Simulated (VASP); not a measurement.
VASP input:

**KPOINTS**
```
Automatic mesh
0
Gamma
7 7 7
0 0 0
```

INCAR:
```
SYSTEM = LiCl
PREC = Accurate
ENCUT = 520
EDIFF = 1E-6
NELM = 100
ALGO = Normal
LREAL = .FALSE.
LASPH = .TRUE.
ISMEAR = 0
SIGMA = 0.05
GGA = PE
LWAVE = .FALSE.
LCHARG = .FALSE.
ISIF = 2
IBRION = 2
NSW = 40
EDIFFG = -0.01
```

File POSCAR:
```
LiCl
1
    0.0000000000     2.5700000000     2.5700000000
    2.5700000000     0.0000000000     2.5700000000
    2.5700000000     2.5700000000     0.0000000000
Li Cl
1 1
Selective dynamics
Direct
 -0.0136186770   0.0136186770   0.0330739300 F F F
  0.5000000000   0.5000000000   0.5000000000 F F F
```

POTCAR, in this order: Li_sv Cl (PBE.64 set). Program: vasp_std.

What VASP printed:

standard output:
```
 POSCAR found type information on POSCAR LiCl
 POSCAR found :  2 types and       2 ions
 Reading from existing POTCAR
 Reading from existing POTCAR
 LDA part: xc-table for (Slater+PW92), standard interpolation
 POSCAR, INCAR and KPOINTS ok, starting setup
 WAVECAR not read
 entering main loop
       N       E                     dE             d eps       ncg     rms          rms(c)
DAV:   1     0.442297165034E+02    0.44230E+02   -0.42862E+03  1800   0.102E+03
DAV:   2    -0.534331631044E+01   -0.49573E+02   -0.47973E+02  2499   0.163E+02
DAV:   3    -0.739004001830E+01   -0.20467E+01   -0.20443E+01  2289   0.400E+01
DAV:   4    -0.744753833391E+01   -0.57498E-01   -0.57406E-01  2743   0.619E+00
DAV:   5    -0.744807809588E+01   -0.53976E-03   -0.53975E-03  2372   0.598E-01    0.238E+00
DAV:   6    -0.737447130705E+01    0.73607E-01   -0.18199E-01  1960   0.248E+00    0.172E+00
DAV:   7    -0.737598362644E+01   -0.15123E-02   -0.60669E-02  2582   0.160E+00    0.928E-01
DAV:   8    -0.738040438660E+01   -0.44208E-02   -0.91514E-03  1995   0.812E-01    0.140E-01
DAV:   9    -0.738039623564E+01    0.81510E-05   -0.35259E-04  2467   0.166E-01    0.436E-02
DAV:  10    -0.738046831363E+01   -0.72078E-04   -0.11469E-04  1976   0.974E-02    0.211E-02
DAV:  11    -0.738047334272E+01   -0.50291E-05   -0.69658E-06  2623   0.249E-02    0.670E-03
DAV:  12    -0.738047370983E+01   -0.36710E-06   -0.33779E-07  1220   0.566E-03
   1 F= -.73804737E+01 E0= -.73804737E+01  d E =-.738047E+01
 reached required accuracy - stopping structural energy minimisation
```

OUTCAR:
```
------------------------ aborting loop because EDIFF is reached ----------------------------------------
  FORCE on cell =-STRESS in cart. coord.  units (eV):
  Direction    XX          YY          ZZ          XY          YZ          ZX
  --------------------------------------------------------------------------------------
  Total        0.1376887      0.0340231      0.0129043     -0.0019844      0.0000000      0.0000000
  in kB        6.4979966      1.6056633      0.6089997     -0.0936517      0.0000000      0.0000000
  external PRESSURE =       2.9042199 kB  Pullay stress =       0.0000000 kB
  volume of cell :       33.95
      direct lattice vectors                 reciprocal lattice vectors
     0.000000000  2.570000000  2.570000000    -0.194552529  0.194552529  0.194552529
     2.570000000  0.000000000  2.570000000     0.194552529 -0.194552529  0.194552529
     2.570000000  2.570000000  0.000000000     0.194552529  0.194552529 -0.194552529
  FREE ENERGIE OF THE ION-ELECTRON SYSTEM (eV)
  ---------------------------------------------------
  free  energy   TOTEN  =        -7.3804737098 eV

  energy  without entropy=       -7.3804737098  energy(sigma->0) =       -7.38047371

 reached required accuracy - stopping structural energy minimisation
```
(Selected blocks of OUTCAR.)

Question: Read input and log: which fault does this run have?
A. selective dynamics freezes every atom
B. LDA potentials were taken and GGA is not set, so the run is LDA and not PBE
C. NSW = 0, so the ions never move
D. NSW is too small for the relaxation to finish

Answer: A, selective dynamics freezes every atom. The run ends without an error. Against the sound run, the energy per atom (σ→0) goes up by 0.003 eV/atom; the pressure goes up by 0.23 GPa; the band gap drops by 0.01 eV.

To mend it, correct POSCAR.
**POSCAR**
```
LiCl
1
    0.0000000000     2.5700000000     2.5700000000
    2.5700000000     0.0000000000     2.5700000000
    2.5700000000     2.5700000000     0.0000000000
Li Cl
1 1
Direct
 -0.0136186770   0.0136186770   0.0330739300
  0.5000000000   0.5000000000   0.5000000000
```
The mended run (PBE GGA, plane waves, VASP's PBE PAW potentials (set 64)) converges, and its OSZICAR ends with
```
   6 F= -.73861307E+01 E0= -.73861307E+01  d E =-.565697E-02
```

The compound is LiCl in the rock salt structure. The cell was not relaxed at this level, atoms are displaced from their ideal sites.
